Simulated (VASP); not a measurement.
All values below come from PBE GGA, VASP's PBE PAW potentials (set 64) (plane waves; VASP 6.6.1).

Input for VASP

### POSCAR
```
PbTe(100) slab
1
    4.6441063815     0.0000000000     0.0000000000
    0.0000000000     4.6441063815     0.0000000000
    0.0000000000     0.0000000000    34.9534858167
Te Pb
6 6
Direct
  0.0000000000   0.5000000000   0.3587835335
  0.5000000000   1.0000000000   0.2641305214
  0.0000000000   0.5000000000   0.5473897103
  0.5000000000   1.0000000000   0.4526102897
  0.0000000000   0.5000000000   0.7358694786
  0.5000000000   0.0000000000   0.6412164665
  0.0000000000   0.5000000000   0.2707760648
  0.5000000000   0.0000000000   0.3537511775
  0.0000000000   0.5000000000   0.4564437642
  0.5000000000   1.0000000000   0.5435562358
  1.0000000000   0.5000000000   0.6462488225
  0.5000000000   0.0000000000   0.7292239352
```

File KPOINTS:
```
kpoints
0
gamma
  5 5 1
```

INCAR:
```
ALGO  =  Normal
DIPOL  =  0.5 0.5 0.5
EDIFF  =  1E-6
ENCUT  =  400
GGA  =  PE
IDIPOL  =  3
ISMEAR  =  0
LASPH  =  .TRUE.
LCHARG  =  .FALSE.
LDIPOL  =  .TRUE.
LMAXMIX  =  4
LORBIT  =  11
LREAL  =  .FALSE.
LVHAR  =  .TRUE.
LWAVE  =  .FALSE.
NELM  =  100
NELMIN  =  4
PREC  =  Normal
SIGMA  =  0.05
SYSTEM  =  PbTe(100) slab
```

POTCAR, in this order: Te Pb_d (PBE.64 set). Program: vasp_std. Read from the step before: WAVECAR.

The resulting files:

### OSZICAR
```
       N       E                     dE             d eps       ncg     rms          rms(c)
DAV:   1    -0.447258136100E+02   -0.44726E+02   -0.68773E-05  1168   0.380E-02    0.102E-02
DAV:   2    -0.447258086687E+02    0.49413E-05   -0.17706E-05   904   0.325E-02    0.531E-03
DAV:   3    -0.447258081667E+02    0.50199E-06   -0.53284E-06   872   0.106E-02    0.500E-03
DAV:   4    -0.447258080979E+02    0.68843E-07   -0.46650E-07   616   0.320E-03
   1 F= -.44725808E+02 E0= -.44725808E+02  d E =-.588647E-14
```

File OUTCAR:
```
------------------------ aborting loop because EDIFF is reached ----------------------------------------
  FORCE on cell =-STRESS in cart. coord.  units (eV):
  Direction    XX          YY          ZZ          XY          YZ          ZX
  --------------------------------------------------------------------------------------
  Total       -0.2882380     -0.2882380      0.1146396      0.0000000      0.0000000      0.0000000
  in kB       -0.6125859     -0.6125859      0.2436411      0.0000000      0.0000000      0.0000000
  external PRESSURE =      -0.3271769 kB  Pullay stress =       0.0000000 kB
  volume of cell :      753.87
      direct lattice vectors                 reciprocal lattice vectors
     4.644106382  0.000000000  0.000000000     0.215326678  0.000000000  0.000000000
     0.000000000  4.644106382  0.000000000     0.000000000  0.215326678  0.000000000
     0.000000000  0.000000000 34.953485817     0.000000000  0.000000000  0.028609450
 POSITION                                       TOTAL-FORCE (eV/Angst)
 -----------------------------------------------------------------------------------
      0.00000      2.32205     12.54074         0.000000     -0.000000      0.009415
      2.32205      0.00000      9.23228        -0.000000     -0.000000      0.005603
      0.00000      2.32205     19.13318        -0.000000     -0.000000      0.004742
      2.32205      0.00000     15.82031         0.000000     -0.000000     -0.004742
      0.00000      2.32205     25.72120        -0.000000     -0.000000     -0.005603
      2.32205      0.00000     22.41275         0.000000     -0.000000     -0.009415
      0.00000      2.32205      9.46457        -0.000000      0.000000     -0.016605
      2.32205      0.00000     12.36484         0.000000     -0.000000     -0.009763
      0.00000      2.32205     15.95430         0.000000     -0.000000      0.001367
      2.32205      0.00000     18.99919        -0.000000     -0.000000     -0.001367
      0.00000      2.32205     22.58865         0.000000     -0.000000      0.009763
      2.32205      0.00000     25.48892         0.000000     -0.000000      0.016605
 -----------------------------------------------------------------------------------
    total drift:                                0.000000      0.000000      0.000000
  FREE ENERGIE OF THE ION-ELECTRON SYSTEM (eV)
  ---------------------------------------------------
  free  energy   TOTEN  =       -44.7258080979 eV

  energy  without entropy=      -44.7258080979  energy(sigma->0) =      -44.72580810

 total charge

# of ion       s       p       d       tot
------------------------------------------
    1        1.373   1.993   0.017   3.382
    2        1.376   1.985   0.013   3.374
    3        1.374   1.989   0.015   3.378
    4        1.374   1.989   0.015   3.378
    5        1.376   1.985   0.013   3.374
    6        1.373   1.993   0.017   3.382
    7        1.455   0.568   9.826  11.849
    8        1.462   0.562   9.830  11.853
    9        1.461   0.555   9.829  11.845
   10        1.461   0.555   9.829  11.845
   11        1.462   0.562   9.830  11.853
   12        1.455   0.568   9.826  11.849
--------------------------------------------------
tot         16.999  15.303  59.063  91.365
```
(Selected blocks of OUTCAR.)

The cell is a thin slab with vacuum, built from PbTe (rock salt): (100) face.
